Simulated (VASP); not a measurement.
Input:

```xyz
2
Lattice="0.0000 3.2445 3.2445 3.2445 0.0000 3.2445 3.2445 3.2445 0.0000" Properties=species:S:1:pos:R:3 pbc="T T T"
Sn     0.0000     0.0000     0.0000
Sn     1.6222     1.6222     1.6222
```

These are RPBE GGA, VASP's PBE PAW potentials (set 64) (plane waves; VASP) values and carry that method's errors. Run with 520 eV cut-off, 6×6×6 Γ-centred mesh, Gaussian smearing of 0.050 eV, potentials Sn_d.

Energy and stress use the plane-wave basis of the starting cell.

Problem. The ions, cell shape and volume are relaxed. Which structure does the run end with?

Solution. 
```xyz
2
Lattice="0.0000 3.3662 3.3662 3.3662 0.0000 3.3662 3.3662 3.3662 0.0000" Properties=species:S:1:pos:R:3 pbc="T T T"
Sn     0.0000     0.0000     0.0000
Sn     1.6831     1.6831     1.6831
```
Space group Fd-3m (227), at a tolerance of 0.03 Å.

Problem. How do energy and volume change from the first to the last step?

Solution. The energy (σ→0) changes by -52.5 meV/atom and the volume by +11.7 %, in 3 ionic steps.

The compound is Sn in the diamond structure, grey tin, stable below 13 °C. This run relaxes it. Symmetry was kept, so distortions that lower it aren't found.
